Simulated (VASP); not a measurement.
A run of VASP 6.6.1:

INCAR

```
SYSTEM = NiS2
PREC = Accurate ; ENCUT = 520
EDIFF = 1E-7 ; ISMEAR = 0
SIGMA = 0.1 ; LREAL = .False.
LASPH = .True. ; NELM = 100
ALGO = Fast ; ISIF = 2
LWAVE = .False. ; LCHARG = .False.
LDIPOL = .True. ; IDIPOL = 3
DIPOL = 0.5 0.5 0.380 ; GGA = PE
IVDW = 12 ; NBANDS = 31
```

File KPOINTS:

```
Automatic mesh
0
Gamma
  12 12 1
  0 0 0
```

Contents of POSCAR:

```
NiS2
1.0
    3.4866830061      0.0000000000      0.0000000000
   -1.7433415030      3.0195560582      0.0000000000
    0.0000000000      0.0000000000     21.7936205568
Ni S
2 4
Direct
    0.0000000000      0.0000000000      0.2557356234
    0.1666666667      0.6666666667      0.5052035934
    0.3333333333      0.6666666667      0.3049888045
    0.3333333333      0.6666666667      0.2064824423
    0.5000000000      1.3333333333      0.5544567744
    0.5000000000      1.3333333333      0.4559504123
```

Potentials or basis: VASP PAW PBE potentials, release 64 (Ni, S).

Run with:

```console
$ cat potpaw_PBE.64/Ni/POTCAR potpaw_PBE.64/S/POTCAR > POTCAR
$ mpirun -np 1 vasp_std > vasp.out
```

Hardware: 1 thread of Intel(R) Xeon(R) Platinum 8559C (Emerald Rapids), with other jobs on the host.

**Question.** Estimate the wall time of this run.

**Answer.** Wall time 17 min on 1 thread of Intel(R) Xeon(R) Platinum 8559C (Emerald Rapids), on a shared host, peak memory 0.63 GiB. Counts: scf iterations 30, k points 74.
